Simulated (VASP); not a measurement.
Given:

```xyz
3
Lattice="0.0000 3.1683 3.1683 3.1683 0.0000 3.1683 3.1683 3.1683 0.0000" Properties=species:S:1:pos:R:3 pbc="T T T"
Ge     0.0000     0.0000     0.0000
Mg     1.5841     1.5841     1.5841
Mg     4.7524     4.7524     4.7524
```

Method: SCAN meta-GGA, VASP's PBE PAW potentials (set 64) (plane waves; VASP). Numerical set-up: 400 eV cut-off, 7×7×7 Γ-centred mesh, tetrahedra with Blöchl corrections, potentials Ge_d Mg.

Tabulate the total density of states (states/eV per cell) against energy (eV; zero at the valence-band maximum or, without a gap, the Fermi level).

```
E (eV)  DOS (states/eV)
------  ---------------
-9.93              0.34
-9.33              0.84
-8.73              2.27
-8.25              0.00
-7.65              0.00
-7.05              0.00
-6.45              0.00
-5.85              0.00
-5.37              0.00
-4.77              0.41
-4.18              2.34
-3.58              0.72
-2.98              1.10
-2.50              1.02
-1.90              1.80
-1.30              1.68
-0.70              0.94
-0.22              0.30
0.38               0.00
0.98               0.26
1.58               0.75
2.18               2.49
2.66               0.67
3.26               2.91
3.86               1.66
```
Within 2 eV below the valence-band maximum the largest weight inside VASP's projection spheres is Ge p.

The structure comes from a measured Mg2Ge entry (Fm-3m) of the Crystallography Open Database, whose conditions weren't checked. It was relaxed first.
